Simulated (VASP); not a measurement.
```
CELL_PARAMETERS angstrom
      1.22684    -2.12494     0.00000
      1.22684     2.12494     0.00000
      0.00000     0.00000     8.84880
ATOMIC_POSITIONS crystal
  C  0.00000 0.00000 0.25000
  C  0.00000 0.00000 0.75000
  C  0.33333 0.66667 0.25000
  C  0.66667 0.33333 0.75000
```

All values below come from RPBE GGA, VASP's PBE PAW potentials (set 64) (plane waves; VASP). Run with 520 eV cut-off, 10×10×3 Γ-centred mesh, Gaussian smearing of 0.050 eV, potentials C.

Without a dispersion term in the relaxation, distances and binding between the weakly bound layers, chains or molecules are unreliable, and so is what depends on them.

**Question.** The ions and cell shape at fixed volume are relaxed. What does this cell relax into?

**Answer.** 
```
CELL_PARAMETERS angstrom
      1.23851    -2.14516     0.00000
      1.23851     2.14516     0.00000
      0.00000     0.00000     8.68278
ATOMIC_POSITIONS crystal
  C  0.00000 0.00000 0.25000
  C  0.00000 0.00000 0.75000
  C  0.33333 0.66667 0.25000
  C  0.66667 0.33333 0.75000
```
Space group P6_3/mmc (194), at a tolerance of 0.03 Å.

**Question.** How much energy does the relaxation gain?

**Answer.** The energy (σ→0) changes by -6.2 meV/atom, in 3 ionic steps.

| step | E(σ→0) (eV) | max force (eV/Å) | pressure (GPa) | volume (Å³) |
|---|---|---|---|---|
| 1 | -35.2655 | 0.000 | 6.39 | 46.14 |
| 2 | -35.2898 | 0.000 | -0.33 | 46.14 |
| 3 | -35.2902 | 0.000 | 0.40 | 46.14 |

The compound is C in the graphite structure. This cell is one point of a volume scan, at 0.97 of the reference volume. Symmetry was kept, so distortions that lower it aren't found.
